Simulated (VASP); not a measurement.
Method: PBE GGA + U (Dudarev), VASP's PBE PAW potentials (set 64) (plane waves; VASP).

VASP input:

### KPOINTS
```
Automatic mesh
0
Gamma
8 8 8
0 0 0
```

**INCAR**
```
! general
SYSTEM    = Ni3Al
PREC      = Accurate
ENCUT     = 400   ! plane-wave cut-off (eV)
LREAL     = .FALSE.
LASPH     = .TRUE.   ! aspherical one-centre terms

! electronic loop
EDIFF     = 1E-6
NELM      = 100   ! most electronic steps
ALGO      = Normal   ! blocked Davidson
LMAXMIX   = 4   ! l cut-off of mixed one-centre charges

! smearing
ISMEAR    = 1   ! Methfessel-Paxton
SIGMA     = 0.1   ! width (eV)

! functional
GGA       = PE   ! PBE

! spin
ISPIN     = 2   ! spin-polarised
MAGMOM    = 0.0 3*0.5

! DFT+U
LDAU      = .TRUE.
LDAUTYPE  = 2   ! Dudarev
LDAUL     = -1 2
LDAUU     = 0 4.0
LDAUJ     = 0 0
LDAUPRINT = 1

! ions
ISIF      = 2

! output
LWAVE     = .FALSE.
LCHARG    = .FALSE.
LORBIT    = 10
```

File POSCAR:
```
Ni3Al
1
    3.5017940000     0.0000000000     0.0000000000
    0.0000000000     3.5058800000     0.0000000000
    0.0000000000     0.0000000000     3.6196940000
Al Ni
1 3
Direct
  0.0000000000   0.0000000000   0.0000000000
  0.0000000000   0.5000000000   0.5000000000
  0.5000000000   0.0000000000   0.5000000000
  0.5231620000   0.5000000000   0.0000000000
```

POTCAR, in this order: Al Ni (PBE.64 set). Program: vasp_std.

What VASP printed:

### OSZICAR
```
       N       E                     dE             d eps       ncg     rms          rms(c)
DAV:   1     0.178196416156E+03    0.17820E+03   -0.12489E+04 10556   0.167E+03
DAV:   2    -0.766118701206E+01   -0.18586E+03   -0.17817E+03 10530   0.321E+02
DAV:   3    -0.164151649997E+02   -0.87540E+01   -0.83813E+01 11455   0.100E+02
DAV:   4    -0.165354295665E+02   -0.12026E+00   -0.12007E+00 12177   0.105E+01
DAV:   5    -0.165393211359E+02   -0.38916E-02   -0.38913E-02 12092   0.178E+00    0.162E+01
DAV:   6    -0.168628704262E+02   -0.32355E+00   -0.35500E+01 11562   0.101E+02    0.142E+01
DAV:   7    -0.144264381601E+02    0.24364E+01   -0.10391E+01 11680   0.564E+01    0.275E+00
DAV:   8    -0.144615006523E+02   -0.35062E-01   -0.33638E-01 13443   0.120E+01    0.234E+00
DAV:   9    -0.144515424698E+02    0.99582E-02   -0.12308E-01 12744   0.139E+01    0.162E+00
DAV:  10    -0.144415865629E+02    0.99559E-02   -0.52651E-02 12838   0.669E+00    0.518E-01
DAV:  11    -0.144442949313E+02   -0.27084E-02   -0.14950E-02 12132   0.151E+00    0.218E-01
DAV:  12    -0.144460505344E+02   -0.17556E-02   -0.21983E-03 15965   0.103E+00    0.168E-01
DAV:  13    -0.144463516184E+02   -0.30108E-03   -0.87351E-04 13476   0.563E-01    0.111E-01
DAV:  14    -0.144464482422E+02   -0.96624E-04   -0.21536E-04 13380   0.312E-01    0.963E-02
DAV:  15    -0.144466163463E+02   -0.16810E-03   -0.20356E-04 15064   0.297E-01    0.795E-02
DAV:  16    -0.144469139928E+02   -0.29765E-03   -0.37241E-04 16309   0.421E-01    0.809E-02
DAV:  17    -0.144471069250E+02   -0.19293E-03   -0.24445E-04 16889   0.285E-01    0.756E-02
DAV:  18    -0.144474113700E+02   -0.30444E-03   -0.25207E-03 16244   0.116E+00    0.628E-02
DAV:  19    -0.144475898609E+02   -0.17849E-03   -0.39507E-04 10840   0.263E-01    0.355E-02
DAV:  20    -0.144477389142E+02   -0.14905E-03   -0.63140E-04 16384   0.718E-01    0.408E-02
DAV:  21    -0.144478703145E+02   -0.13140E-03   -0.96948E-04 17977   0.723E-01    0.446E-02
DAV:  22    -0.144480366340E+02   -0.16632E-03   -0.40185E-04 17858   0.427E-01    0.402E-02
DAV:  23    -0.144475720476E+02    0.46459E-03   -0.18031E-03 16235   0.120E+00    0.439E-02
DAV:  24    -0.144473012174E+02    0.27083E-03   -0.16591E-03 17733   0.951E-01    0.466E-02
DAV:  25    -0.144469480107E+02    0.35321E-03   -0.12234E-03 18640   0.819E-01    0.614E-02
DAV:  26    -0.144475355637E+02   -0.58755E-03   -0.34593E-03 16273   0.168E+00    0.486E-02
DAV:  27    -0.144477643173E+02   -0.22875E-03   -0.59333E-04 12484   0.254E-01    0.316E-02
DAV:  28    -0.144477810745E+02   -0.16757E-04   -0.34404E-03 16289   0.166E+00    0.788E-02
DAV:  29    -0.144484527921E+02   -0.67172E-03   -0.24846E-03 17528   0.105E+00    0.920E-02
DAV:  30    -0.144488480762E+02   -0.39528E-03   -0.44296E-04 15845   0.338E-01    0.907E-02
DAV:  31    -0.144489104569E+02   -0.62381E-04   -0.51313E-05 12938   0.940E-02    0.925E-02
DAV:  32    -0.144490421901E+02   -0.13173E-03   -0.53465E-05 17242   0.194E-01    0.977E-02
DAV:  33    -0.144489841044E+02    0.58086E-04   -0.12943E-05 14976   0.895E-02    0.969E-02
DAV:  34    -0.144488949034E+02    0.89201E-04   -0.18813E-05 14659   0.123E-01    0.943E-02
DAV:  35    -0.144487746780E+02    0.12023E-03   -0.49904E-05 17577   0.175E-01    0.915E-02
DAV:  36    -0.144484078853E+02    0.36679E-03   -0.35359E-04 16447   0.531E-01    0.811E-02
DAV:  37    -0.144480169797E+02    0.39091E-03   -0.88427E-04 17898   0.758E-01    0.678E-02
DAV:  38    -0.144480185849E+02   -0.16052E-05   -0.31666E-04 17360   0.338E-01    0.549E-02
DAV:  39    -0.144481150459E+02   -0.96461E-04   -0.46807E-05 15037   0.167E-01    0.544E-02
DAV:  40    -0.144481097389E+02    0.53070E-05   -0.35719E-06  9379   0.291E-02    0.540E-02
DAV:  41    -0.144480652595E+02    0.44479E-04   -0.19136E-05 14270   0.126E-01    0.522E-02
DAV:  42    -0.144480218495E+02    0.43410E-04   -0.39256E-05 17115   0.151E-01    0.489E-02
DAV:  43    -0.144479286280E+02    0.93221E-04   -0.14804E-04 16709   0.320E-01    0.383E-02
DAV:  44    -0.144477777933E+02    0.15083E-03   -0.41664E-04 17771   0.521E-01    0.330E-02
DAV:  45    -0.144477399928E+02    0.37800E-04   -0.21908E-04 18058   0.308E-01    0.305E-02
DAV:  46    -0.144478068442E+02   -0.66851E-04   -0.38616E-05 15270   0.149E-01    0.262E-02
DAV:  47    -0.144478066830E+02    0.16122E-06   -0.33811E-06  9261   0.212E-02
   1 F= -.14447807E+02 E0= -.14448099E+02  d E =0.878124E-03  mag=     0.9784
```

**OUTCAR**
```
------------------------ aborting loop because EDIFF is reached ----------------------------------------
  FORCE on cell =-STRESS in cart. coord.  units (eV):
  Direction    XX          YY          ZZ          XY          YZ          ZX
  --------------------------------------------------------------------------------------
  Total       -0.5522707     -0.5653349     -1.3904350      0.0000000      0.0000000      0.0000000
  in kB      -19.9114592    -20.3824739    -50.1304694      0.0000000      0.0000000      0.0000000
  external PRESSURE =     -30.1414675 kB  Pullay stress =       0.0000000 kB
  volume of cell :       44.44
      direct lattice vectors                 reciprocal lattice vectors
     3.501794000  0.000000000  0.000000000     0.285567912  0.000000000  0.000000000
     0.000000000  3.505880000  0.000000000     0.000000000  0.285235091  0.000000000
     0.000000000  0.000000000  3.619694000     0.000000000  0.000000000  0.276266447
 POSITION                                       TOTAL-FORCE (eV/Angst)
 -----------------------------------------------------------------------------------
      0.00000      0.00000      0.00000         0.338444      0.000000      0.000000
      0.00000      1.75294      1.80985         0.330209      0.000000      0.000000
      1.75090      0.00000      1.80985         0.016725      0.000000      0.000000
      1.83201      1.75294      0.00000        -0.685378      0.000000      0.000000
 -----------------------------------------------------------------------------------
    total drift:                               -0.000262      0.000000      0.000010
  FREE ENERGIE OF THE ION-ELECTRON SYSTEM (eV)
  ---------------------------------------------------
  free  energy   TOTEN  =       -14.4478066830 eV

  energy  without entropy=      -14.4486848071  energy(sigma->0) =      -14.44809939

 total charge

# of ion       s       p       d       tot
------------------------------------------
    1        0.416   0.379   0.000   0.796
    2        0.484   0.491   8.550   9.525
    3        0.482   0.490   8.550   9.522
    4        0.485   0.495   8.570   9.549
--------------------------------------------------
tot          1.867   1.855  25.670  29.392

 magnetization (x)

# of ion       s       p       d       tot
------------------------------------------
    1       -0.002  -0.015   0.000  -0.017
    2       -0.011  -0.030   0.433   0.393
    3       -0.011  -0.030   0.431   0.391
    4       -0.013  -0.031   0.377   0.333
--------------------------------------------------
tot         -0.036  -0.106   1.241   1.100
```
(Selected blocks of OUTCAR.)

The compound is Ni3Al in a distorted L1_2 structure: the cubic cell is strained to an orthorhombic one, and a Ni atom is displaced from its ideal site. Nothing was relaxed at this level. The U of 4 eV on Ni is a test setting, not a recommended one for this itinerant metal. The run is one of a series of settings (LDAU = .TRUE., LDAUJ = 0 0, LDAUL = -1 2, LDAUTYPE = 2, LDAUU = 0 4.0 against the base run), some of them coarse on purpose.
